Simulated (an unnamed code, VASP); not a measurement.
# Cross-check of AlP between VASP and the unnamed code, part 2 of 2

Wanted: the spread between two codes on one cell, functional and k mesh. The cell is taken from a series of runs on this material, whose earlier steps may have relaxed, scaled, displaced or heated it; both programs get it as it stands.

VASP 6.6.1 and the unnamed code.

So far. Step 2 (VASP: single point, HSE06): The run ends at a pressure of 1.00 GPa.

**3. The unnamed code: single point, HSE06**

Level of this step: the unnamed code beside VASP: Kohn-Sham DFT, plane waves, HSE06 (unnamed code).

The unnamed code runs on its PAW soft_1 files.

The same cell, functional, mesh and smearing now go to the unnamed code.

The input, input.yaml:

```yaml
crystal:
  lattice:
    - [3.82933485, 0.0, 0.0]
    - [0.0, 3.82933485, 0.0]
    - [0.0, 0.0, 5.5251486288]
  atoms:
    - { symbol: P, position: [0.5, 0.0, 0.75] }
    - { symbol: P, position: [0.0, 0.5, 0.25] }
    - { symbol: Al, position: [0.0, 0.0, 0.0] }
    - { symbol: Al, position: [0.5, 0.5, 0.5] }
kpoints:
  mp_grid: { grid: [5, 5, 4] }
scf:
  occupations: { method: fermi_dirac, width: 0.02 }
hamiltonian:
  xc: hse06
  pseudopotentials: { kind: paw, paw: { folder: soft_1 } }
basis:
  ecutwfc: 600
output:
  forces: true
  stress: true
  write_density: true
  write_potential: true
  elf: true
  volumetric_format: npy
```

Launch:

```console
dft run input.yaml --threads 4 --pin off --max-ram 18432MiB --backend cpu --events-out ev --progress --plain --runs-dir out
```

Numbers of over 12 decimals in the logs are rounded to 6 here.

The program printed:

```text
Warning: output.stress: scf.convergence.dr2_threshold = 1e-7 eV (the SCF's general default) is looser than the 4e-10 eV advised for a printed stress (1e-10 eV for each atom of the cell: 4). What an SCF threshold leaves in a stress goes as its square root, and in the free energy as the threshold itself, and one threshold admits the most on a small cell: [figures from the program's tests cut] Set scf.convergence.dr2_threshold to 4e-10 eV or tighter. The threshold is an SCF's pass mark: one that does not reach it within its budget of iterations ends unconverged, or closes short of it on a stop that the run arms, and scf.convergence.dr2_threshold's page says what that costs each kind of run
Warning: output.stress: scf.exx.energy_threshold = 1e-6 eV is looser than the 4e-8 eV advised for a stress under a hybrid functional (1e-8 eV for each atom of the cell: 4). Every SCF of the exchange loop can meet its threshold on dr2 while the loop round them stops early: no threshold on dr2 bounds what that leaves in the stress. Set scf.exx.energy_threshold to 4e-8 eV or tighter. The threshold is the loop's pass mark: a loop that does not reach it within its budget of cycles ends unconverged, and scf.exx.energy_threshold's page has the law
Engine: dft, aarch64-unknown-linux-gnu
Pseudopotentials: kind: paw
Pseudopotential: P, paw, valence charge 5, recommended cutoff 420 eV (normal), soft_1/P.paw
Pseudopotential: Al, paw, valence charge 3, recommended cutoff 420 eV (normal), soft_1/Al.paw
Functional definition: HSE06
  parameter a = 0.25
  parameter omega = 0.11/bohr
  exchange = pbe_x - a*pbe_x_sr(omega) + a*exact_x_sr(omega)
  correlation = pbe_c
Crystal: 4 atoms, lattice volume = 81.020 Å³
Basis set: ecut = 600 eV, 2743 PW (Γ), exchange–correlation on 64×64×90 points (8 copies of the dense FFT grid, shifted against one another)
Bands: 12, of which v1, the nominal top of the filled ones, is band 8 counted from 1 (7 counted from 0)
Symmetry: 16 space group operations
Space group: I-4m2 (ITA 119), of the structure as read, at distance tolerance 4.3e-5 Å
k-points: 18 of 100 (time reversal used)
Non-local potential: P, projectors of the file, l = 0: 2, l = 1: 2, l = 2: 1
Non-local potential: Al, projectors of the file, l = 0: 2, l = 1: 2, l = 2: 1
PAW form: soft (Blöchl's): semilocal exchange-correlation on the pseudo side does not see the compensation charge
PAW frozen core: P, regenerated for the run's functional, and the local potential with it (the file was generated under x = pbe(κ = 0.804, μ = 0.219515), c = pbe(β = 0.066725))
PAW frozen core: Al, regenerated for the run's functional, and the local potential with it (the file was generated under x = pbe(κ = 0.804, μ = 0.219515), c = pbe(β = 0.066725))
PAW one-centre angular grid: P, 110 points (default); XC on 64 Gauss nodes
PAW one-centre angular grid: Al, 110 points (default); XC on 64 Gauss nodes
Initial density: superposition of atomic densities (chi_scale 0.1, normalization cell, long waves kept (reshape's long-wave potential 0.00 eV rms))
Initial wavefunctions: pseudopotential atomic-orbital guess
Functional: x = pbe(κ = 0.804, μ = 0.219515), c = pbe(β = 0.066725), warm-up for x = pbe(κ = 0.804, μ = 0.219515) + 0.25 (exact − pbe) at short range (hse, ω = 0.207870 Å⁻¹), c = pbe(β = 0.066725); HSE06 as pw.x's `hse` composes it (authors' and Libxc's form: `xc: wpbeh`)
SCF iter   1: F=—  HF=-2589.366109 eV  |F-HF|=—  |Δ(HF+E_count)|=         —  Δρ=4.49e-2  dr2=2.12e0  ethr=1.00e-1  ⟨swp⟩=5.1  Hψ=823  notcnv=0
preconditioner: auto → none  [insulator: Δε(μ)=2.169 eV  Ē_g=8.863 eV  σ=0.020 eV  W_gap=1.00  n_scr=14 (ndim 8)  ℏωp=16.5 eV  f_vac=0.000  D(μ)=0.00/eV (n_scr^D=0)]
iter 2 solved again at ethr=1.25e-3 eV; its pass at ethr=1.33e-2 eV (dr2=2.00e-1 eV) is discarded
SCF iter   2: F=—  HF=-2588.863327 eV  |F-HF|=—  |Δ(HF+E_count)|=   5.03e-1  Δρ=1.89e-2  dr2=2.03e-1  ethr=1.25e-3  ⟨swp⟩=4.4  Hψ=1060  notcnv=0  defer=9
SCF iter   3: F=—  HF=-2588.834399 eV  |F-HF|=—  |Δ(HF+E_count)|=   2.89e-2  Δρ=6.17e-3  dr2=2.24e-2  ethr=1.25e-3  ⟨swp⟩=2.3  Hψ=440  notcnv=0  defer=4
SCF iter   4: F=—  HF=-2588.833193 eV  |F-HF|=—  |Δ(HF+E_count)|=   1.21e-3  Δρ=5.12e-4  dr2=2.66e-4  ethr=1.40e-4  ⟨swp⟩=3.3  Hψ=474  notcnv=0  defer=20
SCF iter   5: F=-2588.833355 eV  HF=-2588.833357 eV  |F-HF|=2.21e-6  |Δ(HF+E_count)|=   1.64e-4  Δρ=1.12e-4  dr2=7.31e-6  ethr=1.66e-6  ⟨swp⟩=4.9  Hψ=769  notcnv=0  defer=14
SCF 1 stopped early in 5 iterations: F = -2588.833355 eV  dr2 = 7.31e-6
  greatest PAW one-centre occupation: 0.773 electrons in one spin orbital (limit 2), on the P atom at site 1 (counted from 0), in its partial waves of l = 0
Initial density: handed on by an earlier stage of this run
Initial wavefunctions: those handed on with the density
Functional: x = pbe(κ = 0.804, μ = 0.219515) + 0.25 (exact − pbe) at short range (hse, ω = 0.207870 Å⁻¹), c = pbe(β = 0.066725); HSE06 as pw.x's `hse` composes it (authors' and Libxc's form: `xc: wpbeh`)
Exchange kernel: α = 0.2500, screened, ω = 0.2079 Å⁻¹, Wigner–Seitz truncation, v(0) = 1045.0855 eV·Å³, q-mesh 5×5×4, nearest image of the exchange supercell L = 19.15 Å, pair-density grid 24×24×30, without the augmentation charges, whose exchange is taken in its separable form by FFT convolution over the k-point mesh (sized by the pseudopotential files, 32×32×45 at the most), smooth part of the exact exchange by density-matrix convolution
Frozen-core exchange: fock
SCF iter   1: F=—  HF=-2590.877713 eV  |F-HF|=—  |Δ(HF+E_count)|=         —  Δρ=2.49e-3  dr2=4.38e-3  ethr=4.57e-7  ⟨swp⟩=9.3  Hψ=1387  notcnv=0
preconditioner: auto → none  [insulator: Δε(μ)=2.267 eV  Ē_g=9.862 eV  σ=0.020 eV  W_gap=1.00  n_scr=14 (ndim 8)  ℏωp=16.5 eV  f_vac=0.000  D(μ)=0.00/eV (n_scr^D=0)]
SCF iter   2: F=—  HF=-2590.875563 eV  |F-HF|=—  |Δ(HF+E_count)|=   2.15e-3  Δρ=8.03e-4  dr2=1.01e-3  ethr=4.57e-7  ⟨swp⟩=4.9  Hψ=804  notcnv=0
SCF iter   3: F=—  HF=-2590.880164 eV  |F-HF|=—  |Δ(HF+E_count)|=   4.60e-3  Δρ=4.30e-4  dr2=1.33e-4  ethr=4.57e-7  ⟨swp⟩=5.0  Hψ=833  notcnv=0
SCF iter   4: F=—  HF=-2590.880108 eV  |F-HF|=—  |Δ(HF+E_count)|=   5.66e-5  Δρ=1.16e-4  dr2=3.03e-5  ethr=4.57e-7  ⟨swp⟩=2.1  Hψ=362  notcnv=0
SCF iter   5: F=—  HF=-2590.880231 eV  |F-HF|=—  |Δ(HF+E_count)|=   1.23e-4  Δρ=9.29e-5  dr2=1.18e-5  ethr=8.89e-8  ⟨swp⟩=4.0  Hψ=591  notcnv=0
SCF iter   6: F=-2590.880227 eV  HF=-2590.880227 eV  |F-HF|=1.71e-7  |Δ(HF+E_count)|=   4.30e-6  Δρ=1.11e-5  dr2=7.52e-7  ethr=7.01e-8  ⟨swp⟩=3.0  Hψ=426  notcnv=0
SCF 2 stopped early in 6 iterations: F = -2590.880227 eV  dr2 = 7.52e-7
  greatest PAW one-centre occupation: 0.767 electrons in one spin orbital (limit 2), on the P atom at site 1 (counted from 0), in its partial waves of l = 0
hybrid outer 1: dexx = +5.610e-3 eV, tail = 1.99e-6 eV
Exchange kernel: α = 0.2500, screened, ω = 0.2079 Å⁻¹, Wigner–Seitz truncation, v(0) = 1045.0855 eV·Å³, q-mesh 5×5×4, nearest image of the exchange supercell L = 19.15 Å, pair-density grid 24×24×30, without the augmentation charges, whose exchange is taken in its separable form by FFT convolution over the k-point mesh (sized by the pseudopotential files, 32×32×45 at the most), smooth part of the exact exchange by density-matrix convolution
Frozen-core exchange: fock
SCF iter   1: F=—  HF=-2590.880194 eV  |F-HF|=—  |Δ(HF+E_count)|=         —  Δρ=7.55e-6  dr2=3.42e-8  ethr=6.23e-8  ⟨swp⟩=6.6  Hψ=684  notcnv=0
preconditioner: auto → none  [insulator: Δε(μ)=2.301 eV  Ē_g=9.873 eV  σ=0.020 eV  W_gap=1.00  n_scr=14 (ndim 8)  ℏωp=16.5 eV  f_vac=0.000  D(μ)=0.00/eV (n_scr^D=0)]
SCF iter   2: F=-2590.880194 eV  HF=-2590.880194 eV  |F-HF|=5.48e-10  |Δ(HF+E_count)|=   2.39e-8  Δρ=2.24e-6  dr2=5.92e-9  ethr=1.90e-10  ⟨swp⟩=4.5  Hψ=570  notcnv=0
SCF 3 converged in 2 iterations: F = -2590.880194 eV  dr2 = 5.92e-9
  Residual-converged pass: ⟨swp⟩=3.6  Hψ=512  notcnv=0  max |occ|·‖R‖ = 2.4e-6 eV (tolerance 2.4e-6 eV)  dr2=5.95e-9  dr2_onsite=8.27e-11  max |Δocc| = 0.0e0
hybrid outer 2: dexx = +3.764e-8 eV, tail = 1.21e-8 eV, Δε = 2.27e-4 eV (about 2.09e-5 eV left of the loop's levels)
hybrid SCF converged: 2 outer / 8 inner (+5 warm-up), last move |dexx| = 3.76e-8 eV, tail = 1.21e-8 eV
Stability not checked: this state was not tested for a lower state beside it, because the functional holds exact exchange (a hybrid, or Hartree-Fock), whose exchange loop this test does not read (fock_operator; see scf.lower_state_search)
Free energy (F): -2590.880194 eV
Frozen-core exchange: fock
Harris-Foulkes:  -2590.880194 eV  (|F-HF|=5.48e-10)
Internal energy: -2590.880194 eV  (E = F + TS)
E sigma→0 (E₀):  -2590.880194 eV
Fermi energy:    5.795350 eV
--- Per-component energies (eV) ---
  E_band       = -4.735190
  E_kinetic    = 185.454000
  E_local      = -155.179219  (includes V_loc(G=0)·N_el)
  E_nonlocal   = 83.435318
  E_hartree    = 50.187978
  E_xc         = -180.893317
  E_vxc        = -148.363312  (∫ρ·V_xc dr)
  E_exx        = -23.783983  (= α·E_x^exact, valence–valence)
  E_paw        = -2074.556366  (= ΣΔE_a)
  E_vpaw       = -22.890133  (= ΣTr[D̂ρ^β])
  E_aug_tail   = 0.000002  (compensation charges beyond the density's cutoff)
  E_ewald      = -475.303608
  E_core_change = -0.241000  (= ΣΔE_core)
  E_smearing   = -0.000000  (= −TS)
  E_closure    = -0.000000  (closes the sum)
  Σ components = -2590.880194   (vs F -2590.880194, Δ=-4.55e-13)
--- Forces (eV/Å), atoms counted from 1 ---
  atom   1  P      0.00000000     0.00000000    -0.00000000
  atom   2  P      0.00000000     0.00000000    -0.00000000
  atom   3  Al    -0.00000000    -0.00000000    -0.00000000
  atom   4  Al    -0.00000000    -0.00000000    -0.00000000
  max |Σ_I F_I| component: 8.33e-17 eV/Å
--- Stress (GPa, compression-positive) ---
        1.775269       0.000000       0.000000
        0.000000       1.775269      -0.000000
        0.000000       0.000000       0.073619
  P = ⅓ Tr σ = 1.2081 GPa (12.081 kbar)
--- Band table (eV; the first three rows and the last of 18) ---
  k-point 0: bands = ["-8.1714", "-5.6155", "-1.3487", "2.3823", "2.3823", "4.5379", "4.6372", "4.6372", "6.9386", "7.9759"]
  k-point 1: bands = ["-7.9218", "-6.2206", "-0.4444", "2.6151", "2.6151", "3.3833", "4.1445", "4.1445", "7.3421", "8.3633"]
  k-point 2: bands = ["-7.2114", "-7.2114", "1.4011", "1.4011", "3.2693", "3.2693", "3.2693", "3.2693", "8.3336", "8.3336"]
  k-point 17: bands = ["-5.6839", "-5.6839", "-0.7104", "-0.7104", "0.9435", "0.9435", "2.3332", "2.3332", "9.3026", "9.3026"]
  guard bands above this table: 2 of the run's 12 bands. The solve was not asked for them (output.publish_guard_bands: true or output.eigenvalues: true publishes all)
```

Together with a second run for the bands (not shown), it took 7.9 min on 4 threads of Arm Neoverse V1, shared host.

The column dr2 measures how far the density is from self-consistency, as an energy; F and HF (Harris–Foulkes) agree once it is small.

The run ends at a pressure of 1.21 GPa.

**4. Side by side**

Known differences besides the potentials themselves: exact exchange at q = 0 is treated differently, which shows on coarse meshes; VASP keeps PBE cores, the unnamed code makes them for the functional; the cutoff is 600 eV in the unnamed code and 400 eV in VASP; VASP takes a coarser grid for exact exchange (PRECFOCK = Fast). Total energies have different zeros and are not compared.

Compared:

```
              quantity  unnamed  VASP  difference
        pressure (GPa)    1.21   1.00       +0.21
gap on the k mesh (eV)   2.301  2.303      -0.002
```

A gap on the mesh is an upper bound, since the band edges may lie between its points.

**5. What came out**

```
difference in gap on the k mesh (single point, HSE06) : -0.0018 eV
```

In words: The difference in gap on the k mesh is -0.0018 eV (single point, HSE06), within the 0.08 eV picked in this series as the mark of a large difference. Such differences can come from data sets, numerical settings and the points named under the comparisons, not from the functional's error against experiment.

[Lines on the potential files, build, host, timing and source positions are cut from VASP's logs without a mark.]

[Logs are printed without paths, hosts, clocks, repeated set-up lines and the standing remarks that a program may print on its own settings, such as how far it seeks lower states.]

[Hosts, paths, dates, database ids (printed as entryN), source tags and the programs' standing remarks are cut or masked in the printed files.]

[VASP runs that did not converge can be left out without a line of their own.]
